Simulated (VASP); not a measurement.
These are PBEsol GGA, VASP's PBE PAW potentials (set 64) (plane waves; VASP) values and carry that method's errors. For the first row: Settings: 400 eV cut-off, 7×7×4 Γ-centred mesh, tetrahedra with Blöchl corrections, potentials Si Ge_d.

```csv
system,energy (eV/atom)
SiGe (space group P6_3mc),-5.3121
Si (diamond),-5.7459
Ge (diamond),-4.9367
```

The SiGe here is an ordered, wurtzite-type model cell, not the usual disordered diamond-type alloy. The references are the elements' solids at the same level; no temperature or zero-point terms are added.

Task: What is the formation energy per atom of this wurtzite-type SiGe?

Result: The references average (2×(-5.7459) + 2×(-4.9367))/4 = -5.3413 eV, so the formation energy is -5.3121 − (-5.3413) = 0.029 eV/atom.
